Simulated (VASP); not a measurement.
# TiFe4 (Pm-3m) in VASP: settings compared

The runs below take TiFe4 through relaxation of cell and atoms, relaxation of the atoms, with PBE, RPBE.

Everything below comes from runs of VASP 6.6.1. Logs are shortened: lines on timing, memory, paths and dates and some standing lists are left out, and cuts for length are marked.

## Step 1: The crystal as given

Symmetry: Pm-3m, No. 221, cubic system. The conventional cell has a = 3.878 Å, b = 3.878 Å, c = 3.878 Å, α = 90.00°, β = 90.00°, γ = 90.00°. Ti (site symmetry m-3m) has 6 Fe at 1.94 Å as nearest neighbours. Around Fe (site symmetry 4/mmm) lie 2 Ti at 1.94 Å. Around Fe (site symmetry m-3m) lie 12 Fe at 2.74 Å.

The cell was built by a generator and needn't be a form met in nature.

## Step 2: Relaxation of cell and atoms, PBE, collinear spin, ferromagnetic start

Contents of INCAR:

```
SYSTEM = TiFe4
PREC = Accurate
ENCUT = 600
EDIFF = 1E-6
ISMEAR = 1
SIGMA = 0.2
LREAL = .False.
LASPH = .True.
NELM = 120
ALGO = Normal
ISIF = 3
LWAVE = .False.
LCHARG = .False.
ISPIN = 2
MAGMOM = 1 3 3 3 3
LORBIT = 11
LMAXMIX = 4
GGA = PE
IBRION = 2
NSW = 40
EDIFFG = -0.01
```

Contents of KPOINTS:

```
regular mesh
0
Gamma
  7 7 7
  0 0 0
```

Contents of POSCAR:

```
TiFe4
1.0
    3.8784535200      0.0000000000      0.0000000000
    0.0000000000      3.8784535200      0.0000000000
    0.0000000000      0.0000000000      3.8784535200
Ti Fe
1 4
Direct
    0.0000000000      0.0000000000      0.0000000000
    0.5000000000      0.0000000000      0.0000000000
    0.0000000000      0.5000000000      0.0000000000
    0.0000000000      0.0000000000      0.5000000000
    0.5000000000      0.5000000000      0.5000000000
```

Potentials or basis: VASP PAW PBE potentials, release 64 (Ti_sv, Fe).

The run is started by

```
$ cat potpaw_PBE.64/Ti_sv/POTCAR potpaw_PBE.64/Fe/POTCAR > POTCAR
$ mpirun -np 1 vasp_std > vasp.out
```

OUTCAR:

```text
SYSTEM = TiFe4
   PREC = Accurate
   ENCUT = 600
   EDIFF = 1E-6
   ISMEAR = 1
   LREAL = .False.
   LASPH = .True.
   NELM = 120
   ISIF = 3
   ISPIN = 2
   LORBIT = 11
   GGA = PE
   IBRION = 2
   NSW = 40
   EDIFFG = -0.01

 ion  position               nearest neighbor table
   1  0.000  0.000  0.000-   2 1.94   3 1.94   4 1.94   4 1.94   3 1.94   2 1.94
   2  0.500  0.000  0.000-   1 1.94   1 1.94   4 2.74   5 2.74   4 2.74   5 2.74   3 2.74   5 2.74
                             5 2.74   3 2.74   3 2.74   4 2.74   4 2.74   3 2.74
   3  0.000  0.500  0.000-   1 1.94   1 1.94   4 2.74   5 2.74   4 2.74   5 2.74   2 2.74   2 2.74
                             4 2.74   4 2.74   2 2.74   5 2.74   5 2.74   2 2.74
   4  0.000  0.000  0.500-   1 1.94   1 1.94   3 2.74   5 2.74   2 2.74   2 2.74   3 2.74   3 2.74
                             5 2.74   3 2.74   2 2.74   5 2.74   2 2.74   5 2.74
   5  0.500  0.500  0.500-   2 2.74   3 2.74   4 2.74   2 2.74   3 2.74   2 2.74   4 2.74   2 2.74
                             3 2.74   4 2.74   3 2.74   4 2.74

  LATTYP: Found a simple cubic cell.
 ALAT       =     3.8784535200

  Lattice vectors:

 A1 = (   3.8784535200,   0.0000000000,   0.0000000000)
 A2 = (   0.0000000000,   3.8784535200,   0.0000000000)
 A3 = (   0.0000000000,   0.0000000000,   3.8784535200)

Analysis of symmetry for initial positions (statically):
=====================================================================
 Subroutine PRICEL returns:
 Original cell was already a primitive cell.

 Routine SETGRP: Setting up the symmetry group for a
 simple cubic supercell.

 Subroutine GETGRP returns: Found 48 space group operations
 (whereof 48 operations were pure point group operations)
 out of a pool of 48 trial point group operations.

The static configuration has the point symmetry O_h .

Analysis of symmetry for dynamics (positions and initial velocities):
=====================================================================
 Subroutine PRICEL returns:
 Original cell was already a primitive cell.

 Routine SETGRP: Setting up the symmetry group for a
 simple cubic supercell.

 Subroutine GETGRP returns: Found 48 space group operations
 (whereof 48 operations were pure point group operations)
 out of a pool of 48 trial point group operations.

The dynamic configuration has the point symmetry O_h .

Analysis of structural, dynamic, and magnetic symmetry:
=====================================================================
 Subroutine PRICEL returns:
 Original cell was already a primitive cell.

 Routine SETGRP: Setting up the symmetry group for a
 simple cubic supercell.

[... 135 lines left out ...]
   LRPA    =     F    only Hartree local field effects (RPA)
 conjugate gradient relaxation of ions
 spin polarized calculation
 Methfessel and Paxton  Order N= 1 SIGMA  =   0.20
  energy-cutoff  :      600.00
  volume of cell :       58.34
 maximum number of plane-waves:      1965
 NGX is ok and might be reduce to    32
   NGX = 15   NGY = 15   NGZ = 15

--------------------------------------- Ionic step        1  -------------------------------------------

 number of electron      44.0000000 magnetization      13.0000000

 number of electron      43.9999976 magnetization       7.0174662

 Free energy of the ion-electron system (eV)
  ---------------------------------------------------
  ext. energy  EPLUGINS =         0.00000000
  ---------------------------------------------------
  free energy    TOTEN  =       -32.42377437 eV

  energy without entropy =      -32.42528319  energy(sigma->0) =      -32.42427731

------------------------ aborting loop because EDIFF is reached ----------------------------------------

  FORCE on cell =-STRESS in cart. coord.  units (eV):
  Direction    XX          YY          ZZ          XY          YZ          ZX
  --------------------------------------------------------------------------------------
  -------------------------------------------------------------------------------------
  Total       18.0905159     18.0905159     18.0905159     -0.0000000     -0.0000000     -0.0000000
  in kB      496.8047753    496.8047753    496.8047753     -0.0000000     -0.0000000     -0.0000000
  external PRESSURE =     496.8047753 kB  Pullay stress =       0.0000000 kB
[... 28 lines left out ...]
 number of electron      44.0000069 magnetization      10.2236041

 number of electron      44.0000062 magnetization       9.0162920

 E-fermi :   3.3247     XC(G=0): -10.4370

 val. band max:        3.3202105138   @ k =   0.2857   0.0000   0.0000
 cond. band min:       3.3258181687   @ k =   0.2857   0.2857   0.0000
 fundamental gap:      0.0056076548
 Fermi energy:         3.3246752600

 spin component 1

 k-point     1 :       0.0000    0.0000    0.0000
  band No.  band energies     occupation
      1     -52.7435      1.00000
      2     -29.0757      1.00000
      3     -29.0757      1.00000
      4     -29.0757      1.00000
      5      -2.7660      1.00000
      6      -0.4294      1.00000
[... 1548 lines left out ...]
--------------------------------------- Ionic step        5  -------------------------------------------

 number of electron      44.0000053 magnetization       8.2050996

 Free energy of the ion-electron system (eV)
  ---------------------------------------------------
  ext. energy  EPLUGINS =         0.00000000
  ---------------------------------------------------
  free energy    TOTEN  =       -34.66444473 eV

  energy without entropy =      -34.64609660  energy(sigma->0) =      -34.65832868

 E-fermi :   4.7098     XC(G=0): -11.4051

 val. band max:        4.7094290954   @ k =   0.2857   0.2857   0.1429
 cond. band min:       4.7215758607   @ k =   0.4286   0.4286   0.1429
 fundamental gap:      0.0121467653
 Fermi energy:         4.7097609498

 spin component 1

 k-point     1 :       0.0000    0.0000    0.0000
  band No.  band energies     occupation
      1     -51.1623      1.00000
      2     -27.5358      1.00000
      3     -27.5358      1.00000
      4     -27.5358      1.00000
      5      -2.0134      1.00000
      6       0.3975      1.00000
[... 1464 lines left out ...]
  FREE ENERGIE OF THE ION-ELECTRON SYSTEM (eV)
  ---------------------------------------------------
  free  energy   TOTEN  =       -34.6644447291 eV

  energy  without entropy=      -34.6460965965  energy(sigma->0) =      -34.65832868

 reached required accuracy - stopping structural energy minimisation

 total charge

# of ion       s       p       d       tot
------------------------------------------
    1        2.349   6.224   2.529  11.102
    2        0.423   0.325   6.423   7.171
    3        0.423   0.325   6.423   7.171
    4        0.423   0.325   6.423   7.171
    5        0.312   0.240   5.994   6.546
--------------------------------------------------
tot          3.930   7.439  27.791  39.160

 magnetization (x)

# of ion       s       p       d       tot
------------------------------------------
    1       -0.033  -0.031  -0.554  -0.618
    2       -0.014  -0.044   1.994   1.936
    3       -0.014  -0.044   1.994   1.936
    4       -0.014  -0.044   1.994   1.936
    5        0.009  -0.002   3.122   3.128
--------------------------------------------------
tot         -0.065  -0.166   8.549   8.318
```

OSZICAR:

```text
N       E                     dE             d eps       ncg     rms          rms(c)
DAV:   1     0.442196310345E+03    0.44220E+03   -0.21476E+04  2640   0.195E+03
DAV:   2     0.592405105398E+01   -0.43627E+03   -0.41647E+03  2640   0.437E+02
DAV:   3    -0.333258578652E+02   -0.39250E+02   -0.36326E+02  3509   0.156E+02
[... 85 lines left out ...]
DAV:   6    -0.346643717172E+02   -0.21364E-04   -0.33260E-04  3813   0.179E-01    0.607E-02
DAV:   7    -0.346644004978E+02   -0.28781E-04   -0.94591E-05  4288   0.512E-02    0.520E-02
DAV:   8    -0.346644293707E+02   -0.28873E-04   -0.32842E-05  3539   0.331E-02    0.304E-02
DAV:   9    -0.346644431360E+02   -0.13765E-04   -0.48969E-05  3998   0.300E-02    0.123E-02
DAV:  10    -0.346644447047E+02   -0.15686E-05   -0.61876E-06  3009   0.135E-02    0.457E-03
DAV:  11    -0.346644447291E+02   -0.24399E-07   -0.56141E-07  1618   0.526E-03
   5 F= -.34664445E+02 E0= -.34658329E+02  d E =-.324152E-03  mag=     8.2051
```

CONTCAR:

```text
TiFe4
   1.00000000000000
     4.2565578333605174    0.0000000000000000    0.0000000000000000
    -0.0000000000000000    4.2565578333605174    0.0000000000000000
    -0.0000000000000000   -0.0000000000000000    4.2565578333605174
  Ti              Fe
     1     4
Direct
     0.0000000000000000    0.0000000000000000    0.0000000000000000
     0.5000000000000000    0.0000000000000000    0.0000000000000000
     0.0000000000000000    0.5000000000000000    0.0000000000000000
     0.0000000000000000    1.0000000000000000    0.5000000000000000
     0.5000000000000000    0.5000000000000000    0.5000000000000000

  0.00000000E+00  0.00000000E+00  0.00000000E+00
  0.00000000E+00  0.00000000E+00  0.00000000E+00
  0.00000000E+00  0.00000000E+00  0.00000000E+00
  0.00000000E+00  0.00000000E+00  0.00000000E+00
  0.00000000E+00  0.00000000E+00  0.00000000E+00
```

Run time: 9.6 min. Hardware: 1 thread of AMD EPYC 7R13 (Zen 3), shared host; peak memory 0.22 GiB.

What came out:

| Item | Value |
| --- | --- |
| Free energy | -34.6644 eV |
| Relaxed volume | 15.42 Å³/atom |
| Relaxed cell | a = 4.257 Å, b = 4.257 Å, c = 4.257 Å, α = 90.00°, β = 90.00°, γ = 90.00° |
| Space group after relaxing (to 0.05 Å) | Pm-3m (No. 221) |
| Energy gained by relaxing | 448.1 meV/atom |
| Ionic steps | 5 |
| Pressure after relaxing | 0.0 GPa |
| Band gap on the k mesh | none (metal or under the smearing width) |
| Net moment | 8.21 μB per cell |
| Site moments | Ti -0.62; Fe +1.94, +3.13 μB |
| Valence electrons inside the program's atomic spheres | Ti 11.10; Fe 7.17, 6.55 |

Step by step:
```csv
step,energy change (eV),largest force (eV/Å),pressure (GPa),volume (Å³)
1,0.0000,0.0000,49.68,58.34
2,-1.4338,0.0000,-12.12,94.53
3,-2.2406,0.0000,0.14,77.05
4,-2.2403,0.0000,-0.34,77.46
5,-2.2407,0.0000,0.03,77.12
```

Final structure:
```
Ti Fe
1.0
     4.25656    0.00000    0.00000
     0.00000    4.25656    0.00000
     0.00000    0.00000    4.25656
Ti Fe
1 4
Direct
  0.00000 0.00000 0.00000
  0.50000 0.00000 0.00000
  0.00000 0.50000 0.00000
  0.00000 0.00000 0.50000
  0.50000 0.50000 0.50000
```

Levels at points of the mesh, in eV from the Fermi level:
Spin up:
```csv
k point,band 23,band 24,band 25,band 26,band 27,band 28,band 29,band 30
"(0.00, 0.00, 0.00)",-1.10,-1.10,-1.06,1.28,1.28,1.28,2.20,2.20
```
Spin down:
| k point | band 14 | band 15 | band 16 | band 17 | band 18 | band 19 | band 20 | band 21 | band 22 | band 23 |
| --- | --- | --- | --- | --- | --- | --- | --- | --- | --- | --- |
| (0.00, 0.00, 0.00) | -0.42 | -0.42 | -0.42 | 0.92 | 0.92 | 0.92 | 1.06 | 1.06 | 1.27 | 1.27 |

Caveat: the volume moved by over 15 % at a fixed basis, so the end points are rough.

## Step 3: Relaxation of the atoms, RPBE, collinear spin, ferromagnetic start

Contents of INCAR:

```
PREC = Accurate
ENCUT = 520
EDIFF = 1E-6
ISMEAR = 1
SIGMA = 0.2
LREAL = F
LASPH = T
NELM = 120
ALGO = Normal
ISIF = 2
LWAVE = F
LCHARG = F
ISPIN = 2
MAGMOM = 1 3 3 3 3
LORBIT = 11
LMAXMIX = 4
GGA = RP
IBRION = 2
NSW = 60
EDIFFG = -0.005
```

Contents of KPOINTS:

```
Automatic mesh
0
Gamma
  7 7 7
```

POSCAR is that of step 2.

Potentials or basis: VASP PAW PBE potentials, release 64 (Ti_sv, Fe).

The run is started by

```
$ cat potpaw_PBE.64/Ti_sv/POTCAR potpaw_PBE.64/Fe/POTCAR > POTCAR
$ mpirun -np 1 vasp_std > vasp.out
```

It took 2.6 min on 1 thread of AMD EPYC 7R13 (Zen 3), shared host; peak memory 0.19 GiB.

The run converged. Its results:

- Free energy: -29.7133 eV
- Pressure after relaxing: 55.1 GPa
- Band gap on the k mesh: none (metal or under the smearing width)
- Net moment: 7.07 μB per cell
- Site moments: Ti -0.35; Fe +1.51, +2.88 μB
- Valence electrons inside the program's atomic spheres: Ti 11.85; Fe 7.69, 6.83

Final structure:
```xyz
5
Lattice="3.8785 0.0000 0.0000 0.0000 3.8785 0.0000 0.0000 0.0000 3.8785" Properties=species:S:1:pos:R:3 pbc="T T T"
Ti    0.0000    0.0000    0.0000
Fe    1.9392    0.0000    0.0000
Fe    0.0000    1.9392    0.0000
Fe    0.0000    0.0000    1.9392
Fe    1.9392    1.9392    1.9392
```

Levels at points of the mesh, in eV from the Fermi level:
Spin up:
| k point | band 23 | band 24 | band 25 | band 26 | band 27 | band 28 |
| --- | --- | --- | --- | --- | --- | --- |
| (0.00, 0.00, 0.00) | -0.49 | -0.49 | -0.39 | 1.86 | 1.86 | 1.86 |
Spin down:
```csv
k point,band 14,band 15,band 16,band 17,band 18,band 19,band 20,band 21,band 22,band 23
"(0.00, 0.00, 0.00)",-0.82,-0.82,-0.82,0.99,0.99,0.99,1.43,1.43,1.72,1.72
```

Caveat: the relaxation stopped at its first step, so nothing moved; the pressure on the cell as given is tens of GPa; the PAW data sets were made with another functional, which shifts forces and pressure a little.
